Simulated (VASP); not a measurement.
All values below come from PBEsol GGA, VASP's PBE PAW potentials (set 64) (plane waves; VASP).

VASP ran on this input.

POSCAR:
```
Tc
1.0
  1.3489205612  -2.3363993335   0.0000000000
  1.3489205612   2.3363993335   0.0000000000
  0.0000000000   0.0000000000   4.3076850051
Tc
2
Cart
  1.3489205612   0.7788013354   1.0769212513
  1.3489205612  -0.7788013354   3.2307637538
```

### INCAR
```
SYSTEM = Tc
PREC = Accurate; ENCUT = 500; LREAL = F
LASPH = T
EDIFF = 1E-6; NELM = 100; ALGO = Normal
LMAXMIX = 4
ISMEAR = 1; SIGMA = 0.1
GGA = PS
IBRION = 2; NSW = 40; ISIF = 3
EDIFFG = -0.02; PSTRESS = 100
LWAVE = F; LCHARG = F
```

**KPOINTS**
```
Automatic mesh
0
Gamma
15 15 9
0 0 0
```

POTCAR, in this order: Tc_pv (PBE.64 set). Program: vasp_std.

Problem. Estimate the energy per atom (σ→0), pressure, band gap (on the k-mesh).

Solution. 
| Quantity | Result |
|---|---|
| energy per atom (σ→0) | -11.252 eV/atom |
| band gap (on the k-mesh) | none (metal, semimetal or under 0.01 eV) |
| pressure | 9.84 GPa |

### OSZICAR
```
...
DAV:   5    -0.241158885909E+02   -0.72218E-03   -0.72200E-03  5131   0.690E-01    0.275E+01
DAV:   6    -0.227004877784E+02    0.14154E+01   -0.32336E+00  4834   0.181E+01    0.903E+00
DAV:   7    -0.225161696931E+02    0.18432E+00   -0.67569E-01  5100   0.746E+00    0.101E+00
DAV:   8    -0.225043745349E+02    0.11795E-01   -0.14231E-02  4731   0.135E+00    0.264E-01
DAV:   9    -0.225044109486E+02   -0.36414E-04   -0.36957E-04  5316   0.162E-01    0.281E-02
DAV:  10    -0.225044134274E+02   -0.24789E-05   -0.21363E-05  4803   0.409E-02    0.107E-02
DAV:  11    -0.225044132315E+02    0.19595E-06   -0.41867E-07  2418   0.716E-03
   1 F= -.20809698E+02 E0= -.20809707E+02  d E =-.208097E+02
```

The compound is Tc in the hcp structure. It was relaxed first under an external pressure of 10 GPa. With PSTRESS set, F and E0 on the last line of OSZICAR are enthalpies, which include the pV term; the energy in the table leaves it out.
